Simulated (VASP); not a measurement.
# NbB2 (P6/mmm) in VASP: further runs

Runs on NbB2. Level: PBE. Tasks: single point.

Program: VASP 6.6.1. These are calculated values, not measurements. Logs are shortened: lines on timing, memory, paths and dates and some standing lists are left out, and cuts for length are marked.

## (1) The cell of the first run

Symmetry: P6/mmm, No. 191, hexagonal system. Conventional cell: a = 3.165 Å, b = 3.165 Å, c = 3.283 Å, α = 90.00°, β = 90.00°, γ = 120.00°. Within 3.3 Å of Nb (site symmetry 6/mmm) lie 12 B at 2.46 Å and 8 Nb at 3.17 to 3.28 Å. B (site symmetry -6m2) has 3 B at 1.83 Å and 6 Nb at 2.46 Å within 2.5 Å.

## (2) Single point, PBE

The input, INCAR:

```
SYSTEM = NbB2
PREC = Accurate
ENCUT = 520
EDIFF = 1E-6
ISMEAR = -1
SIGMA = 0.1
LREAL = .FALSE.
LASPH = .TRUE.
NELM = 80
ALGO = Normal
ISIF = 2
LWAVE = .FALSE.
LCHARG = .FALSE.
GGA = PE
NBANDS = 16
```

The input, KPOINTS:

```
Automatic mesh
0
G
  12 12 10
  0 0 0
```

The input, POSCAR:

```
NbB2
1.0
    3.1650000000      0.0000000000      0.0000000000
   -1.5825000000      2.7409704030      0.0000000000
    0.0000000000      0.0000000000      3.2833274796
Nb B
1 2
Direct
    0.0000000000      0.0000000000      0.0000000000
    0.3333333333      0.6666666667      0.5000000000
    0.6666666667      0.3333333333      0.5000000000
```

Potentials or basis: VASP PAW PBE potentials, release 64 (Nb_sv, B).

Launch:

```bash
$ cat potpaw_PBE.64/Nb_sv/POTCAR potpaw_PBE.64/B/POTCAR > POTCAR
$ mpirun -np 1 vasp_std > vasp.out
```

OUTCAR:

```text
SYSTEM = NbB2
   PREC = Accurate
   ENCUT = 520
   EDIFF = 1E-6
   ISMEAR = -1
   LREAL = .FALSE.
   LASPH = .TRUE.
   NELM = 80
   ISIF = 2
   GGA = PE

 ion  position               nearest neighbor table
   1  0.000  0.000  0.000-   2 2.46   3 2.46   2 2.46   3 2.46   3 2.46   3 2.46   2 2.46   2 2.46
                             3 2.46   3 2.46   2 2.46   2 2.46
   2  0.333  0.667  0.500-   3 1.83   3 1.83   3 1.83   1 2.46   1 2.46   1 2.46   1 2.46   1 2.46
                             1 2.46
   3  0.667  0.333  0.500-   2 1.83   2 1.83   2 1.83   1 2.46   1 2.46   1 2.46   1 2.46   1 2.46
                             1 2.46

  LATTYP: Found a hexagonal cell.
 ALAT       =     3.1650000000
 C/A-ratio  =     1.0373862495

  Lattice vectors:

 A1 = (   3.1650000000,   0.0000000000,   0.0000000000)
 A2 = (  -1.5825000000,   2.7409704030,   0.0000000000)
 A3 = (   0.0000000000,   0.0000000000,   3.2833274796)

Analysis of symmetry for initial positions (statically):
=====================================================================
 Subroutine PRICEL returns:
 Original cell was already a primitive cell.

 Routine SETGRP: Setting up the symmetry group for a
 hexagonal supercell.

 Subroutine GETGRP returns: Found 24 space group operations
 (whereof 24 operations were pure point group operations)
 out of a pool of 24 trial point group operations.

The static configuration has the point symmetry D_6h.

Analysis of symmetry for dynamics (positions and initial velocities):
=====================================================================
 Subroutine PRICEL returns:
 Original cell was already a primitive cell.

 Routine SETGRP: Setting up the symmetry group for a
 hexagonal supercell.

 Subroutine GETGRP returns: Found 24 space group operations
 (whereof 24 operations were pure point group operations)
 out of a pool of 24 trial point group operations.

The dynamic configuration has the point symmetry D_6h.

 Subroutine INISYM returns: Found 24 space group operations
 (whereof 24 operations are pure point group operations),
 and found     1 'primitive' translations

----------------------------------------------------------------------------------------

                                     Primitive cell

  volume of cell :      28.4834

  direct lattice vectors                    reciprocal lattice vectors
     3.165000000  0.000000000  0.000000000     0.315955766  0.182417147  0.000000000
    -1.582500000  2.740970403  0.000000000     0.000000000  0.364834293  0.000000000
     0.000000000  0.000000000  3.283327480     0.000000000  0.000000000  0.304569071

  length of vectors
     3.165000000  3.165000000  3.283327480     0.364834293  0.364834293  0.304569071

  position of ions in fractional coordinates (direct lattice)
     0.000000000  0.000000000  0.000000000
     0.333333333  0.666666667  0.500000000
     0.666666667  0.333333333  0.500000000

  ion indices of the primitive-cell ions
   primitive index   ion index
                 1           1
                 2           2
                 3           3

----------------------------------------------------------------------------------------

 KPOINTS: Automatic mesh

Automatic generation of k-mesh.
 Grid dimensions read from file:
 generate k-points for:   12   12   10

 Generating k-lattice:

  Cartesian coordinates                     Fractional coordinates (reciprocal lattice)
     0.026329647  0.015201429  0.000000000     0.083333333 -0.000000000  0.000000000
     0.000000000  0.030402858  0.000000000     0.000000000  0.083333333  0.000000000
     0.000000000  0.000000000  0.030456907     0.000000000  0.000000000  0.100000000

  Length of vectors
     0.030402858  0.030402858  0.030456907

  Shift w.r.t. Gamma in fractional coordinates (k-lattice)
     0.000000000  0.000000000  0.000000000

 Subroutine IBZKPT returns following result:
 ===========================================

 Found    114 irreducible k-points:

 Following reciprocal coordinates:
            Coordinates               Weight
  0.000000  0.000000  0.000000      1.000000
  0.083333  0.000000  0.000000      6.000000
  0.166667  0.000000  0.000000      6.000000
  0.250000  0.000000  0.000000      6.000000
  0.333333  0.000000  0.000000      6.000000
  0.416667  0.000000  0.000000      6.000000
[... 16 lines left out ...]
  0.250000  0.000000  0.100000     12.000000
  0.333333  0.000000  0.100000     12.000000
 [... further k-points ...]
   k-points           NKPTS =    114   k-points in BZ     NKDIM =    114   number of bands    NBANDS=     16
   number of dos      NEDOS =    301   number of ions     NIONS =      3
   total plane-waves  NPLWV =  13824
   dimension x,y,z NGX =    24 NGY =   24 NGZ =   24
   dimension x,y,z NGXF=    48 NGYF=   48 NGZF=   48
   ions per type =               1   2
   NGX,Y,Z   is equivalent  to a cutoff of  12.61, 12.61, 12.15 a.u.
   NGXF,Y,Z  is equivalent  to a cutoff of  25.21, 25.21, 24.30 a.u.
 SYSTEM =  NbB2
   PREC   = accura    normal or accurate (medium, high low for compatibility)
   ISTART =      0    job   : 0-new  1-cont  2-samecut
   ICHARG =      2    charge: 1-file 2-atom 10-const
   ISPIN  =      1    spin polarized calculation?
   LNONCOLLINEAR =      F non collinear calculations
   LSORBIT =      F    spin-orbit coupling
   LASPH  =      T    aspherical Exc in radial PAW
   ENCUT  =  520.0 eV  38.22 Ry    6.18 a.u.   5.88  5.88  6.10*2*pi/ulx,y,z
   NELM   =     80;   NELMIN=  2; NELMDL= -5     # of ELM steps
   EDIFF  = 0.1E-05   stopping-criterion for ELM
   LREAL  =      F    real-space projection
   EDIFFG = 0.1E-04   stopping-criterion for IOM
   NSW    =      0    number of steps for IOM
   IBRION =     -1    ionic relax: 0-MD 1-quasi-New 2-CG
   NFREE  =      0    steps in history (QN), initial steepest desc. (CG)
   ISIF   =      2    stress and relaxation
   ISYM   =      2    0-nonsym 1-usesym 2-fastsym
   POTIM  = 0.5000    time-step for ionic-motion
   TEBEG  =    0.0;   TEEND  =   0.0 temperature during run
   PSTRESS=    0.0 pullay stress
   NELECT =      19.0000    total number of electrons
   NUPDOWN=      -1.0000    fix difference up-down
   EMIN   =  10.00;   EMAX   =-10.00  energy-range for DOS
   EFERMI =   0.00;   METHOD = LEGACY
   ISMEAR =    -1;   SIGMA  =   0.10  broadening in eV -4-tet -1-fermi 0-gaus
   EFERMI_NEDOS =   21; number of points for ismear=-14 and -15
   IALGO  =     38    algorithm
   IMIX   =      4    mixing-type and parameters
     AMIX     =   0.40;   BMIX     =  1.00
     AMIX_MAG =   1.60;   BMIX_MAG =  1.00
  volume/ion in A,a.u.               =       9.49        64.07
  Fermi-wavevector in a.u.,A,eV,Ry     =   1.430415  2.703092 27.838690  2.046086
  Thomas-Fermi vector in A             =   2.550262
   LORBIT       =      0    0 simple, 1 ext, 2 COOP (PROOUT), +10 PAW based schemes
   GGA     = PE    functional components
   LHFCALC =     F    Hartree Fock is set to
   AEXX    =    0.0000 exact exchange contribution
   IVDW    =     0    specifies the selected vdW correction
   LEPSILON=     F    determine dielectric tensor
   LRPA    =     F    only Hartree local field effects (RPA)
 non-spin polarized calculation
  energy-cutoff  :      520.00
  volume of cell :       28.48
 maximum number of plane-waves:       786
 NGX is ok and might be reduce to    24
   NGX = 11   NGY = 11   NGZ = 13

 number of electron      18.9999998 magnetization

 Free energy of the ion-electron system (eV)
  ---------------------------------------------------
  ext. energy  EPLUGINS =         0.00000000
  ---------------------------------------------------
  free energy    TOTEN  =       -25.81248008 eV

  energy without entropy =      -25.77986282  energy(sigma->0) =      -25.79617145

 E-fermi :  12.1746     XC(G=0): -12.9418

 val. band max:       12.1618934473   @ k =   0.3333   0.0833   0.2000
 cond. band min:      12.1752127846   @ k =   0.0833   0.0000   0.2000
 fundamental gap:      0.0133193373
 Fermi energy:        12.1745680063

 k-point     1 :       0.0000    0.0000    0.0000
  band No.  band energies     occupation
      1     -43.6289      2.00000
      2     -19.7591      2.00000
      3     -19.4176      2.00000
      4     -19.4176      2.00000
      5      -1.9166      2.00000
      6       7.7561      2.00000
[... 8 lines left out ...]
     15      16.1504      0.00000
     16      16.1504      0.00000

 k-point     2 :       0.0833    0.0000    0.0000
  band No.  band energies     occupation
      1     -43.6243      2.00000
      2     -19.7523      2.00000
      3     -19.4609      2.00000
      4     -19.4274      2.00000
      5      -1.7790      2.00000
      6       7.4036      2.00000
[... 8 lines left out ...]
     15      16.9344      0.00000
     16      17.2073      0.00000

 k-point     3 :       0.1667    0.0000    0.0000
  band No.  band energies     occupation
      1     -43.6118      2.00000
      2     -19.7336      2.00000
      3     -19.5776      2.00000
      4     -19.4540      2.00000
      5      -1.3796      2.00000
      6       6.5444      2.00000
[... 8 lines left out ...]
     15      17.9119      0.00000
     16      18.2854      0.00000

 k-point     4 :       0.2500    0.0000    0.0000
  band No.  band energies     occupation
      1     -43.5946      2.00000
      2     -19.7335      2.00000
      3     -19.7079      2.00000
      4     -19.4902      2.00000
      5      -0.7532      2.00000
      6       5.4753      2.00000
[... 8 lines left out ...]
     15      18.1495      0.00000
     16      19.6554      0.00000
[... 324 lines left out ...]
 k-point    22 :       0.1667    0.0000    0.1000
  band No.  band energies     occupation
      1     -43.6095      2.00000
      2     -19.7695      2.00000
      3     -19.5735      2.00000
      4     -19.4507      2.00000
      5      -1.2377      2.00000
      6       6.5855      2.00000
[... 8 lines left out ...]
     15      17.6533      0.00000
     16      18.8691      0.00000

 k-point    23 :       0.2500    0.0000    0.1000
  band No.  band energies     occupation
      1     -43.5923      2.00000
      2     -19.7455      2.00000
      3     -19.7260      2.00000
      4     -19.4866      2.00000
      5      -0.6335      2.00000
      6       5.4641      2.00000
[... 8 lines left out ...]
     15      18.5440      0.00000
     16      19.9094      0.00000

 k-point    24 :       0.3333    0.0000    0.1000
  band No.  band energies     occupation
      1     -43.5750      2.00000
      2     -19.8806      2.00000
      3     -19.7154      2.00000
      4     -19.5222      2.00000
      5       0.1453      2.00000
      6       4.3047      2.00000
[... 8 lines left out ...]
     15      18.6239      0.00000
     16      21.5310      0.00000

 [... further k-points ...]

------------------------ aborting loop because EDIFF is reached ----------------------------------------

  FORCE on cell =-STRESS in cart. coord.  units (eV):
  Direction    XX          YY          ZZ          XY          YZ          ZX
  --------------------------------------------------------------------------------------
  -------------------------------------------------------------------------------------
  Total       -1.8144088     -1.8144088     -0.0753499      0.0000000     -0.0000000      0.0000000
  in kB     -102.0595080   -102.0595080     -4.2383882      0.0000000     -0.0000000      0.0000000
  external PRESSURE =     -69.4524680 kB  Pullay stress =       0.0000000 kB

 VOLUME and BASIS-vectors are now :
 -----------------------------------------------------------------------------
  energy-cutoff  :      520.00
  volume of cell :       28.48
      direct lattice vectors                 reciprocal lattice vectors
     3.165000000  0.000000000  0.000000000     0.315955766  0.182417147  0.000000000
    -1.582500000  2.740970403  0.000000000     0.000000000  0.364834293  0.000000000
     0.000000000  0.000000000  3.283327480     0.000000000  0.000000000  0.304569071

 POSITION                                       TOTAL-FORCE (eV/Angst)
 -----------------------------------------------------------------------------------
      0.00000      0.00000      0.00000        -0.000000      0.000000      0.000000
     -0.00000      1.82731      1.64166         0.000000     -0.000000      0.000000
      1.58250      0.91366      1.64166        -0.000000      0.000000      0.000000
 -----------------------------------------------------------------------------------
    total drift:                               -0.000000      0.000000      0.000000

  FREE ENERGIE OF THE ION-ELECTRON SYSTEM (eV)
  ---------------------------------------------------
  free  energy   TOTEN  =       -25.8124800770 eV

  energy  without entropy=      -25.7798628220  energy(sigma->0) =      -25.79617145
```

Wall time 28 s (1 thread of AMD EPYC 7R13, shared host); peak memory 0.17 GiB.

What came out:

```yaml
Free_energy: -25.8125 eV
Pressure: -6.9 GPa
Band_gap_on_the_k_mesh: zero (an odd number of electrons rules out a gap without spin polarisation)
```

Stress tensor (GPa, compression positive):
```
-10.21   0.00   0.00
  0.00 -10.21   0.00
  0.00   0.00  -0.42
```

Levels at points of the mesh, in eV from the Fermi level:
```tsv
k point	band 5	band 6	band 7	band 8	band 9	band 10	band 11	band 12	band 13	band 14
(0.00, 0.00, 0.00)	-14.09	-4.42	-4.42	-4.09	-2.86	1.17	1.17	3.22	3.22	3.70
(0.50, 0.00, 0.00)	-10.38	-9.81	-4.84	-4.35	-4.24	0.33	1.82	2.21	2.86	5.99
(0.00, 0.00, 0.50)	-11.77	-8.45	-2.05	-2.05	-1.98	-1.98	-1.16	-1.16	1.08	3.89
(0.50, 0.00, 0.50)	-11.17	-8.02	-6.23	-5.67	-3.52	2.30	2.63	3.27	4.93	5.05
```

Caveat: the stress differs along the axes, from -10 to -0 GPa; an odd number of electrons without spin polarisation forces a metal; a magnetic or distorted state may lie lower.

## (3) Single point, PBE

The input, INCAR:

```
ALGO = Normal
EDIFF = 1E-7
ENCUT = 520
GGA = PE
ISIF = 2
ISMEAR = -1
LASPH = T
LCHARG = F
LREAL = F
LWAVE = F
NBANDS = 16
NELM = 60
PREC = Accurate
SIGMA = 0.1
```

The input, KPOINTS:

```
k-points
0
Gamma
  12 12 10
```

Changes to POSCAR since step 2:

```diff
@@ -4,3 +4,3 @@
    -1.5825000000      2.7409704030      0.0000000000
-    0.0000000000      0.0000000000      3.2833274796
+    0.0000000000      0.0000000000      3.2789003215
 Nb B
```

Potentials or basis: VASP PAW PBE potentials, release 64 (Nb_sv, B).

Launch:

```bash
$ cat potpaw_PBE.64/Nb_sv/POTCAR potpaw_PBE.64/B/POTCAR > POTCAR
$ mpirun -np 1 vasp_std > vasp.out
```

OUTCAR:

```text
EDIFF = 1E-7
   ENCUT = 520
   GGA = PE
   ISIF = 2
   ISMEAR = -1
   LASPH = T
   LREAL = F
   NELM = 60
   PREC = Accurate

 ion  position               nearest neighbor table
   1  0.000  0.000  0.000-   2 2.45   3 2.45   2 2.45   3 2.45   3 2.45   3 2.45   2 2.45   2 2.45
                             3 2.45   3 2.45   2 2.45   2 2.45
   2  0.333  0.667  0.500-   3 1.83   3 1.83   3 1.83   1 2.45   1 2.45   1 2.45   1 2.45   1 2.45
                             1 2.45
[... 657 lines left out ...]
  Direction    XX          YY          ZZ          XY          YZ          ZX
  --------------------------------------------------------------------------------------
  -------------------------------------------------------------------------------------
  Total       -1.7748398     -1.7748398      0.0314087      0.0000000      0.0000000      0.0000000
  in kB      -99.9685681    -99.9685681      1.7691074      0.0000000      0.0000000      0.0000000
  external PRESSURE =     -66.0560096 kB  Pullay stress =       0.0000000 kB

 VOLUME and BASIS-vectors are now :
 -----------------------------------------------------------------------------
  energy-cutoff  :      520.00
  volume of cell :       28.45
      direct lattice vectors                 reciprocal lattice vectors
     3.165000000  0.000000000  0.000000000     0.315955766  0.182417147  0.000000000
    -1.582500000  2.740970403  0.000000000     0.000000000  0.364834293  0.000000000
     0.000000000  0.000000000  3.278900322     0.000000000  0.000000000  0.304980299

 POSITION                                       TOTAL-FORCE (eV/Angst)
 -----------------------------------------------------------------------------------
      0.00000      0.00000      0.00000         0.000000     -0.000000      0.000000
     -0.00000      1.82731      1.63945         0.000000     -0.000000      0.000000
      1.58250      0.91366      1.63945        -0.000000      0.000000      0.000000
 -----------------------------------------------------------------------------------
    total drift:                               -0.000000      0.000000      0.000000

  FREE ENERGIE OF THE ION-ELECTRON SYSTEM (eV)
  ---------------------------------------------------
  free  energy   TOTEN  =       -25.8124780134 eV

  energy  without entropy=      -25.7799535824  energy(sigma->0) =      -25.79621580
```

OSZICAR:

```text
N       E                     dE             d eps       ncg     rms          rms(c)
DAV:   1     0.135475616119E+03    0.13548E+03   -0.99957E+03  3672   0.117E+03
DAV:   2    -0.228195047754E+02   -0.15830E+03   -0.15342E+03  4520   0.389E+02
DAV:   3    -0.287769783793E+02   -0.59575E+01   -0.58060E+01  5880   0.643E+01
DAV:   4    -0.289793473338E+02   -0.20237E+00   -0.20182E+00  4576   0.109E+01
DAV:   5    -0.289850910462E+02   -0.57437E-02   -0.57426E-02  6008   0.167E+00    0.114E+01
DAV:   6    -0.257892374387E+02    0.31959E+01   -0.12644E+01  5912   0.259E+01    0.266E+00
DAV:   7    -0.258126642580E+02   -0.23427E-01   -0.43909E-01  4280   0.584E+00    0.183E+00
DAV:   8    -0.258133263119E+02   -0.66205E-03   -0.53668E-02  6488   0.198E+00    0.221E-01
DAV:   9    -0.258125284092E+02    0.79790E-03   -0.65655E-03  5432   0.724E-01    0.132E-01
DAV:  10    -0.258124765035E+02    0.51906E-04   -0.42611E-04  4736   0.197E-01    0.430E-02
DAV:  11    -0.258124780687E+02   -0.15652E-05   -0.47016E-05  5112   0.659E-02    0.146E-02
DAV:  12    -0.258124781730E+02   -0.10432E-06   -0.47710E-06  5928   0.185E-02    0.355E-03
DAV:  13    -0.258124780354E+02    0.13756E-06   -0.19255E-07  3904   0.405E-03    0.654E-04
DAV:  14    -0.258124780134E+02    0.22005E-07   -0.39599E-08  2728   0.190E-03
   1 F= -.25812478E+02 E0= -.25796216E+02  d E =-.325244E-01
```

It took 30 s on 1 thread of AMD EPYC 7R13, shared host; peak memory 0.18 GiB.

What came out:

| Quantity | Value |
| --- | --- |
| Free energy | -25.8125 eV |
| Pressure | -6.6 GPa |
| Band gap on the k mesh | zero (an odd number of electrons rules out a gap without spin polarisation) |

Levels at points of the mesh, in eV from the Fermi level:
```csv
k point,band 5,band 6,band 7,band 8,band 9,band 10,band 11,band 12,band 13,band 14
"(0.00, 0.00, 0.00)",-14.10,-4.43,-4.43,-4.10,-2.85,1.17,1.17,3.24,3.24,3.69
"(0.50, 0.00, 0.00)",-10.39,-9.81,-4.84,-4.36,-4.25,0.34,1.82,2.20,2.85,6.00
"(0.00, 0.00, 0.50)",-11.76,-8.46,-2.06,-2.06,-2.00,-2.00,-1.17,-1.17,1.10,3.87
"(0.50, 0.00, 0.50)",-11.18,-8.02,-6.24,-5.68,-3.52,2.31,2.63,3.27,4.95,5.07
```

Caveat: the stress differs along the axes, from -10 to 0 GPa; an odd number of electrons without spin polarisation forces a metal; a magnetic or distorted state may lie lower.
